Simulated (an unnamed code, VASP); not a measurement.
# Si5H3O (HO:Si(100)-2x1): VASP beside the unnamed code

Aim: how closely do two programs agree when they are given the same cell, functional and k mesh? The cell is taken from a series of runs on this material, whose earlier steps may have relaxed, scaled, displaced or heated it; both programs get it as it stands.

Main program and level: unnamed code; plane waves, with VASP 6.6.1 beside it; PBE with D3(BJ), PBE and RPBE with D3(BJ).

### Step 1. The structure

The cell holds 108 atoms: 60 Si, 36 H and 12 O. Cell: a = 15.472 Å, b = 11.604 Å, c = 24.448 Å, α = 90.0°, β = 90.0°, γ = 90.0°. It derives from Si (HO:Si(100)-2x1). As first built, before any earlier steps moved the atoms or strained the cell (in the runner's words): diamond Si(100), 4 x 3 surface cells, five layers, dimers with one OH on each atom, bottom capped by H (lattice constants typed as starting values near PBE's), lower atoms held. Vacuum lies along c.

### Step 2. The unnamed code: single point, PBE with D3(BJ)

The unnamed code runs on its default PAW (the set named soft_2) files.

With cell and atoms fixed, the geometry can't cause a difference; cores, projectors, grids and the points listed under the comparison can.

input.yaml reads:

```yaml
crystal:
  lattice:
    - [15.4715, 0.0, 0.0]
    - [0.0, 11.60362, 0.0]
    - [0.0, 0.0, 24.4476]
  atoms:
    - { symbol: Si, position: [0.0, 0.0, 0.07586] }
    - { symbol: Si, position: [0.125, 0.0, 0.13179] }
    - { symbol: Si, position: [0.1239, 0.16687, 0.18516] }
    - { symbol: Si, position: [0.00312, 0.16819, 0.24514] }
    - { symbol: Si, position: [0.04381, 0.00171, 0.29621] }
    - { symbol: Si, position: [0.0, 0.33333, 0.07586] }
    - { symbol: Si, position: [0.125, 0.33333, 0.13179] }
    - { symbol: Si, position: [0.1239, 0.5002, 0.18516] }
    - { symbol: Si, position: [0.00312, 0.50152, 0.24514] }
    - { symbol: Si, position: [0.04381, 0.33504, 0.29621] }
    - { symbol: Si, position: [0.0, 0.66667, 0.07586] }
    - { symbol: Si, position: [0.125, 0.66667, 0.13179] }
    - { symbol: Si, position: [0.1239, 0.83353, 0.18516] }
    - { symbol: Si, position: [0.00312, 0.83486, 0.24514] }
    - { symbol: Si, position: [0.04381, 0.66838, 0.29621] }
    - { symbol: Si, position: [0.25, 0.0, 0.07586] }
    - { symbol: Si, position: [0.375, 0.0, 0.13179] }
    - { symbol: Si, position: [0.3738, 0.16695, 0.19116] }
    - { symbol: Si, position: [0.24326, 0.16712, 0.24583] }
    - { symbol: Si, position: [0.19915, 0.00033, 0.29623] }
    - { symbol: Si, position: [0.25, 0.33333, 0.07586] }
    - { symbol: Si, position: [0.375, 0.33333, 0.13179] }
    - { symbol: Si, position: [0.3738, 0.50028, 0.19116] }
    - { symbol: Si, position: [0.24326, 0.50045, 0.24583] }
    - { symbol: Si, position: [0.19915, 0.33366, 0.29623] }
    - { symbol: Si, position: [0.25, 0.66667, 0.07586] }
    - { symbol: Si, position: [0.375, 0.66667, 0.13179] }
    - { symbol: Si, position: [0.3738, 0.83362, 0.19116] }
    - { symbol: Si, position: [0.24326, 0.83378, 0.24583] }
    - { symbol: Si, position: [0.19915, 0.66699, 0.29623] }
[... 72 atom lines left out ...]
    - { symbol: O, position: [0.74349, 0.9984, 0.35972] }
    - { symbol: H, position: [0.70598, 0.01673, 0.39054] }
    - { symbol: O, position: [0.74349, 0.33173, 0.35972] }
    - { symbol: H, position: [0.70598, 0.35006, 0.39054] }
    - { symbol: O, position: [0.74349, 0.66507, 0.35972] }
    - { symbol: H, position: [0.70598, 0.68339, 0.39054] }
kpoints:
  mp_grid: { grid: [1, 1, 1] }
hamiltonian:
  xc: pbe
  dispersion: d3bj
scf:
  occupations: { method: fermi_dirac, width: 0.025 }
output:
  forces: true
```

Started as:

```
$ dft run input.yaml --threads 6 --pin off --max-ram 76800MiB --backend cuda --events-out ev --progress --plain --runs-dir out
```

Numbers of over 12 decimals in the logs are rounded to 6 here.

What it wrote:

```text
Warning: the atoms were moved onto the symmetric positions of the space group found under crystal.symmetry.tolerance 1.0e-5 (fractional; no operation is sought that the atoms, as they stand in a round, miss by more than twice it, and no atom is moved by as much as it), and the run uses the moved positions. Before a round's move an operation carried an atom to 7.74e-5 Å from where it should land, the largest such dist [...]
[...]
GPU buffer pool allocated for 1555200 grid points (all kernels)
GPU transforms: local potential and band sums: pruned to the plane-wave sphere, on 108×80×162
Functional: x = pbe(κ = 0.804, μ = 0.219515), c = pbe(β = 0.066725)
SCF iter   1: F=—  HF=-45537.836726 eV  |F-HF|=—  |Δ(HF+E_count)|=         —  Δρ=2.35e-3  dr2=8.64e-1  ethr=1.77e-3  ⟨swp⟩=8.0  Hψ=1582  notcnv=0  defer=43
preconditioner: auto → Resta (q_TF=auto, 1.788 Å⁻¹)  ε∞=2.3  [insulator: Δε(μ)=0.974 eV  Ē_g=8.714 eV  σ=0.025 eV  W_gap=1.00  n_scr=426 (ndim 8)  ℏωp=10.1 eV  f_vac=0.577  D(μ)=0.00/eV (n_scr^D=0)  ε∞_Penn≈2.3  vacuum switching on, ρ_ref=5.5e-3 e/Å³]
SCF iter   2: F=—  HF=-45537.768158 eV  |F-HF|=—  |Δ(HF+E_count)|=   6.86e-2  Δρ=1.34e-3  dr2=2.36e-1  ethr=2.48e-4  ⟨swp⟩=3.0  Hψ=342  notcnv=0  defer=95
SCF iter   3: F=—  HF=-45537.748418 eV  |F-HF|=—  |Δ(HF+E_count)|=   1.97e-2  Δρ=7.35e-4  dr2=3.86e-2  ethr=6.78e-5  ⟨swp⟩=4.0  Hψ=281  notcnv=0  defer=16
automatic band count: iteration 3 solves 201 bands in place of 282: the levels show a gap, and the empty bands left out lie too high to hold charge; the band table lists the bands solved (type scf.n_extra_bands for more)
SCF iter   4: F=—  HF=-45537.750099 eV  |F-HF|=—  |Δ(HF+E_count)|=   1.68e-3  Δρ=3.51e-4  dr2=8.01e-3  ethr=1.11e-5  ⟨swp⟩=4.0  Hψ=364  notcnv=0  defer=16
SCF iter   5: F=—  HF=-45537.751859 eV  |F-HF|=—  |Δ(HF+E_count)|=   1.76e-3  Δρ=9.74e-5  dr2=4.40e-4  ethr=2.30e-6  ⟨swp⟩=2.0  Hψ=402  notcnv=0  defer=16
SCF iter   6: F=—  HF=-45537.750981 eV  |F-HF|=—  |Δ(HF+E_count)|=   8.78e-4  Δρ=3.81e-5  dr2=6.65e-5  ethr=1.26e-7  ⟨swp⟩=2.0  Hψ=357  notcnv=0  defer=16
SCF iter   7: F=—  HF=-45537.752005 eV  |F-HF|=—  |Δ(HF+E_count)|=   1.02e-3  Δρ=1.30e-5  dr2=9.14e-6  ethr=1.91e-8  ⟨swp⟩=2.0  Hψ=356  notcnv=0  defer=16
SCF iter   8: F=—  HF=-45537.752009 eV  |F-HF|=—  |Δ(HF+E_count)|=   4.18e-6  Δρ=3.32e-6  dr2=5.13e-7  ethr=2.63e-9  ⟨swp⟩=2.0  Hψ=331  notcnv=0  defer=16
SCF iter   9: F=—  HF=-45537.752010 eV  |F-HF|=—  |Δ(HF+E_count)|=   8.82e-7  Δρ=1.65e-6  dr2=1.42e-7  ethr=2.87e-11  ⟨swp⟩=5.0  Hψ=880  notcnv=0
SCF iter  10: F=-45537.752010 eV  HF=-45537.752010 eV  |F-HF|=7.16e-9  |Δ(HF+E_count)|=   8.63e-9  Δρ=7.51e-7  dr2=2.36e-8  ethr=2.87e-11  ⟨swp⟩=5.0  Hψ=790  notcnv=0
SCF 1 converged in 10 iterations: F = -45537.752010 eV  dr2 = 2.36e-8
  greatest PAW one-centre occupation: 0.864 electrons in one spin orbital (limit 2), on the O atom at site 106 (counted from 0), in its partial waves of l = 0
SCF converged after 10 iterations
Free energy (F): -45537.752010 eV
Harris-Foulkes:  -45537.752010 eV  (|F-HF|=7.16e-9)
Internal energy: -45537.752010 eV  (E = F + TS)
E sigma→0 (E₀):  -45537.752010 eV
Fermi energy:    -0.709177 eV
--- Per-component energies (eV) ---
  E_band       = -2504.230328
  E_kinetic    = 5025.055321
  E_local      = -103349.319250  (includes V_loc(G=0)·N_el)
  E_nonlocal   = 2183.007750
  E_hartree    = 49286.927025
  E_xc         = -4502.513365
  E_vxc        = -4326.985500  (∫ρ·V_xc dr)
  E_paw        = -32690.821002  (= ΣΔE_a)
  E_vpaw       = -609.827114  (= ΣTr[D̂ρ^β])
  E_aug_tail   = -0.014754  (compensation charges beyond the density's cutoff)
  E_ewald      = 38525.340945
  E_disp       = -15.414680  (pairwise vdW)
  E_smearing   = -0.000000  (= −TS)
  E_closure    = 0.000000  (closes the sum)
  Σ components = -45537.752010   (vs F -45537.752010, Δ=0.00e0)
--- Forces (eV/Å), atoms counted from 1 ---
  atom   1  Si     0.12754787     0.00884098     0.61417680
  atom   2  Si    -0.05044553     0.01797669    -0.50811800
  atom   3  Si    -0.00264635     0.00743857     0.19086462
  atom   4  Si     0.13874118    -0.02610558    -0.05352880
  atom   5  Si    -0.57146242     0.04086118    -0.06394608
  atom   6  Si     0.12754787     0.00884098     0.61417680
  atom   7  Si    -0.05044553     0.01797669    -0.50811800
  atom   8  Si    -0.00264635     0.00743857     0.19086462
  atom   9  Si     0.13874118    -0.02610558    -0.05352880
  atom  10  Si    -0.57146242     0.04086118    -0.06394608
  atom  11  Si     0.12754787     0.00884098     0.61417680
  atom  12  Si    -0.05044553     0.01797669    -0.50811800
  atom  13  Si    -0.00264635     0.00743857     0.19086462
  atom  14  Si     0.13874118    -0.02610558    -0.05352880
  atom  15  Si    -0.57146242     0.04086118    -0.06394608
  atom  16  Si    -0.07955244     0.01021397     0.61472128
  atom  17  Si    -0.07317904     0.02184143     0.57013557
  atom  18  Si    -0.06348310    -0.00538528    -0.06397423
  atom  19  Si    -0.17991902     0.00238863    -0.07191239
  atom  20  Si     0.64612514     0.04188608    -0.03511229
  atom  21  Si    -0.07955244     0.01021397     0.61472128
  atom  22  Si    -0.07317904     0.02184143     0.57013557
  atom  23  Si    -0.06348310    -0.00538528    -0.06397423
  atom  24  Si    -0.17991902     0.00238863    -0.07191239
[...]
atom 101  O      0.07786975    -0.03235543     0.01982423
  atom 102  H      0.22972310    -0.02435161    -0.34674097
  atom 103  O     -0.20557941    -0.05548738     0.00847593
  atom 104  H      0.04460301    -0.00378695    -0.32457753
  atom 105  O     -0.20557941    -0.05548738     0.00847593
  atom 106  H      0.04460301    -0.00378695    -0.32457753
  atom 107  O     -0.20557941    -0.05548738     0.00847593
  atom 108  H      0.04460301    -0.00378695    -0.32457753
  max |Σ_I F_I| component: 7.72e-5 eV/Å
```

Elapsed: 3.3 s, on 1 × NVIDIA H100 80GB HBM3 with 6 threads of AMD EPYC 7R13 (Zen 3), shared host; peak memory 1.6 GiB.

### Step 3. VASP: single point, PBE with D3(BJ)

The same cell, functional, mesh and smearing now go to VASP, with its own data sets.

Lines of VASP's logs that name or quote its potential files are left out.

INCAR reads:

```
SYSTEM = Si5H3O
PREC = Accurate
ENCUT = 520
EDIFF = 1E-06
NELM = 120
ISMEAR = -1
SIGMA = 0.025
LREAL = Auto
ALGO = Normal
GGA = PE
IVDW = 12
NBANDS = 256
LORBIT = 11
LWAVE = .FALSE.
LCHARG = .FALSE.
ISIF = 2
LASPH = .TRUE.
GGA_COMPAT = .FALSE.
EFERMI = MIDGAP
NCORE = 2
```

POSCAR reads:

```
Si5H3O
1.0
   15.4715000000      0.0000000000      0.0000000000
    0.0000000000     11.6036200000      0.0000000000
    0.0000000000      0.0000000000     24.4476000000
Si H O
60 36 12
Direct
    0.0000000000      0.0000000000      0.0758600000
    0.1250000000      0.0000000000      0.1317900000
    0.1239000000      0.1668666667      0.1851600000
    0.0031200000      0.1681900000      0.2451400000
    0.0438100000      0.0017100000      0.2962100000
    0.0000000000      0.3333333333      0.0758600000
    0.1250000000      0.3333333333      0.1317900000
    0.1239000000      0.5002000000      0.1851600000
    0.0031200000      0.5015233333      0.2451400000
    0.0438100000      0.3350433333      0.2962100000
    0.0000000000      0.6666666667      0.0758600000
    0.1250000000      0.6666666667      0.1317900000
    0.1239000000      0.8335333333      0.1851600000
    0.0031200000      0.8348566667      0.2451400000
    0.0438100000      0.6683766667      0.2962100000
    0.2500000000      0.0000000000      0.0758600000
    0.3750000000      0.0000000000      0.1317900000
    0.3738000000      0.1669500000      0.1911600000
    0.2432600000      0.1671166667      0.2458300000
    0.1991500000      0.0003266667      0.2962300000
    0.2500000000      0.3333333333      0.0758600000
    0.3750000000      0.3333333333      0.1317900000
    0.3738000000      0.5002833333      0.1911600000
    0.2432600000      0.5004500000      0.2458300000
    0.1991500000      0.3336600000      0.2962300000
    0.2500000000      0.6666666667      0.0758600000
    0.3750000000      0.6666666667      0.1317900000
    0.3738000000      0.8336166667      0.1911600000
    0.2432600000      0.8337833333      0.2458300000
    0.1991500000      0.6669933333      0.2962300000
[... 72 atom lines left out ...]
    0.5129500000      0.0033133333      0.3623800000
    0.5129500000      0.3366466667      0.3623800000
    0.5129500000      0.6699800000      0.3623800000
    0.7434900000      0.9984000000      0.3597200000
    0.7434900000      0.3317333333      0.3597200000
    0.7434900000      0.6650666667      0.3597200000
```

KPOINTS reads:

```
Automatic mesh
0
Gamma
1 1 1
0 0 0
```

PAW data sets: Si, H and O (PBE family, release 64).

Started as:

```
$ mpirun -np 8 vasp_gam
```

What it wrote:

```text
[banner, memory and clock lines left out]
running    8 mpi-ranks, on    1 nodes
[...]
LDA part: xc-table for (Slater+PW92), standard interpolation
 POSCAR, INCAR and KPOINTS ok, starting setup
[...]
entering main loop
       N       E                     dE             d eps       ncg     rms          rms(c)
DAV:   1     0.240571290139E+04    0.24057E+04   -0.13422E+05   520   0.107E+03
DAV:   2    -0.154115054307E+03   -0.25598E+04   -0.24178E+04   632   0.218E+02
DAV:   3    -0.547074615826E+03   -0.39296E+03   -0.38778E+03   688   0.851E+01
DAV:   4    -0.563825273760E+03   -0.16751E+02   -0.16665E+02   624   0.198E+01
[...]
DAV:  30    -0.529795904096E+03   -0.24390E-05   -0.15441E-07   456   0.761E-04    0.506E-04
DAV:  31    -0.529795906508E+03   -0.24123E-05   -0.27568E-08   440   0.342E-04    0.324E-04
DAV:  32    -0.529795907306E+03   -0.79822E-06   -0.13657E-08   432   0.364E-04
   1 F= -.54520912E+03 E0= -.54520912E+03  d E =-.808368E-08
```

From OUTCAR (step 3):

```text
  FREE ENERGIE OF THE ION-ELECTRON SYSTEM (eV)
  ---------------------------------------------------
  free  energy   TOTEN  =      -545.2091165817 eV

  energy  without entropy=     -545.2091165736  energy(sigma->0) =     -545.20911658
```

### Step 4. Side by side

Known differences besides the potentials themselves: the unnamed code takes its cutoff from its data sets, VASP runs at 520 eV. Total energies have different zeros and are not compared.

Compared:

| quantity | unnamed code | VASP | difference |
| --- | --- | --- | --- |
| gap on the k mesh (eV) | 0.967 | 0.967 | -0.001 |

Forces on 10 of the 108 atoms, those with the largest forces and the largest differences (eV/Å; atoms numbered as in POSCAR):

| atom | unnamed code x, y, z | VASP x, y, z |
| --- | --- | --- |
| Si20 | 0.646, 0.042, -0.035 | 0.644, 0.038, -0.088 |
| Si25 | 0.646, 0.042, -0.035 | 0.644, 0.038, -0.088 |
| Si30 | 0.646, 0.042, -0.035 | 0.644, 0.038, -0.088 |
| Si31 | 0.128, 0.009, 0.614 | 0.128, 0.009, 0.603 |
| Si50 | 0.646, 0.042, -0.035 | 0.644, 0.038, -0.088 |
| Si55 | 0.646, 0.042, -0.035 | 0.644, 0.038, -0.088 |
| Si60 | 0.646, 0.042, -0.035 | 0.644, 0.038, -0.088 |
| H88 | 0.045, -0.004, -0.325 | 0.007, 0.014, -0.227 |
| H89 | 0.045, -0.004, -0.325 | 0.007, 0.014, -0.227 |
| H94 | 0.045, -0.004, -0.325 | 0.007, 0.014, -0.227 |

The forces differ by 25 meV/Å r.m.s., which is 10.7 % of the r.m.s. force of 0.237 eV/Å (both taken over all components). A gap on the mesh is an upper bound, since the band edges may lie between its points. Where the cell holds vacuum, a pressure given here is an average over it and none of the material.

### Step 5. VASP: single point, PBE

With cell and atoms fixed, the geometry can't cause a difference; cores, projectors, grids and the points listed under the comparison can.

Edit INCAR of step 3 so:

```diff
@@ -10,3 +10,2 @@
 GGA = PE
-IVDW = 12
 NBANDS = 256
```

POSCAR reads:

```
Si5H3O
1.0
   15.4715000000      0.0000000000      0.0000000000
    0.0000000000     11.6036200000      0.0000000000
    0.0000000000      0.0000000000     24.4476000000
Si H O
60 36 12
Direct
    0.0000000000      0.0000000000      0.0758600000
    0.1250000000      0.0000000000      0.1317900000
    0.1250200000      0.1665900000      0.1840600000
    0.0040600000      0.1664000000      0.2418600000
    0.0456900000      0.9994033333      0.2902700000
    0.0000000000      0.3333333333      0.0758600000
    0.1250000000      0.3333333333      0.1317900000
    0.1250200000      0.4999233333      0.1840600000
    0.0040600000      0.4997333333      0.2418600000
    0.0456900000      0.3327366667      0.2902700000
    0.0000000000      0.6666666667      0.0758600000
    0.1250000000      0.6666666667      0.1317900000
    0.1250200000      0.8332566667      0.1840600000
    0.0040600000      0.8330666667      0.2418600000
    0.0456900000      0.6660700000      0.2902700000
    0.2500000000      0.0000000000      0.0758600000
    0.3750000000      0.0000000000      0.1317900000
    0.3749800000      0.1667533333      0.1889300000
    0.2459400000      0.1663666667      0.2419200000
    0.2042100000      0.9993633333      0.2903100000
    0.2500000000      0.3333333333      0.0758600000
    0.3750000000      0.3333333333      0.1317900000
    0.3749800000      0.5000866667      0.1889300000
    0.2459400000      0.4997000000      0.2419200000
    0.2042100000      0.3326966667      0.2903100000
    0.2500000000      0.6666666667      0.0758600000
    0.3750000000      0.6666666667      0.1317900000
    0.3749800000      0.8334200000      0.1889300000
    0.2459400000      0.8330333333      0.2419200000
    0.2042100000      0.6660300000      0.2903100000
[... 72 atom lines left out ...]
    0.5079900000      0.9907400000      0.3547900000
    0.5079900000      0.3240733333      0.3547900000
    0.5079900000      0.6574066667      0.3547900000
    0.7417700000      0.9905500000      0.3548600000
    0.7417700000      0.3238833333      0.3548600000
    0.7417700000      0.6572166667      0.3548600000
```

KPOINTS is that of step 3.

Started as:

```
$ mpirun -np 8 vasp_gam
```

What it wrote:

```text
[... set-up lines as in an earlier step ...]
 entering main loop
       N       E                     dE             d eps       ncg     rms          rms(c)
DAV:   1     0.242848325733E+04    0.24285E+04   -0.13438E+05   520   0.107E+03
DAV:   2    -0.155445537684E+03   -0.25839E+04   -0.24450E+04   640   0.219E+02
DAV:   3    -0.547229343115E+03   -0.39178E+03   -0.38637E+03   680   0.851E+01
DAV:   4    -0.564400602921E+03   -0.17171E+02   -0.17079E+02   624   0.201E+01
[...]
DAV:  29    -0.530539390830E+03   -0.71455E-05   -0.11710E-07   440   0.948E-04    0.102E-03
DAV:  30    -0.530539392357E+03   -0.15268E-05   -0.69959E-08   448   0.501E-04    0.902E-04
DAV:  31    -0.530539392804E+03   -0.44711E-06   -0.65461E-09   384   0.365E-04
   1 F= -.53053939E+03 E0= -.53053939E+03  d E =-.119775E-08
```

From OUTCAR (step 5):

```text
  FREE ENERGIE OF THE ION-ELECTRON SYSTEM (eV)
  ---------------------------------------------------
  free  energy   TOTEN  =      -530.5393928043 eV

  energy  without entropy=     -530.5393928031  energy(sigma->0) =     -530.53939280
```

(Part 1 of 2 ends here.)

[Lines on the potential files, build, host, timing and source positions are cut from VASP's logs without a mark.]

[Logs are printed without paths, hosts, clocks, repeated set-up lines and the standing remarks that a program may print on its own settings, such as how far it seeks lower states.]

[Hosts, paths, dates, database ids (printed as entryN), source tags and the programs' standing remarks are cut or masked in the printed files.]

[VASP runs that did not converge can be left out without a line of their own.]
